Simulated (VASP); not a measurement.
Input:

```
CELL_PARAMETERS angstrom
      4.53352     0.00000     0.00000
      0.00000     4.53352     0.00000
      0.00000     0.00000     6.39878
ATOMIC_POSITIONS crystal
  Cd 0.00000 0.00000 0.00000
  Cd 0.50000 0.50000 0.50000
  Te 0.50000 0.00000 0.25000
  Te 0.00000 0.50000 0.75000
```

Calculation: LDA (Ceperley-Alder, Perdew-Zunger), VASP's LDA PAW potentials (set 64) (plane waves; VASP). Settings: 400 eV cut-off, 5×5×3 Γ-centred mesh, Gaussian smearing of 0.050 eV, potentials Cd Te.

Unless said otherwise, spin-orbit coupling is left out, though it shifts the bands of the heavy elements here.

**Question.** Estimate the energy per atom (σ→0), band gap (on the k-mesh).

**Answer.** 
- band gap (on the k-mesh) = 0.65 eV
- energy per atom (σ→0) = -291.4 kJ/mol-atom

Total energies compare only between runs with the same potentials, cut-off and functional.

The compound is CdTe in the zinc blende structure. It was relaxed first. The start is the result of an earlier pass.
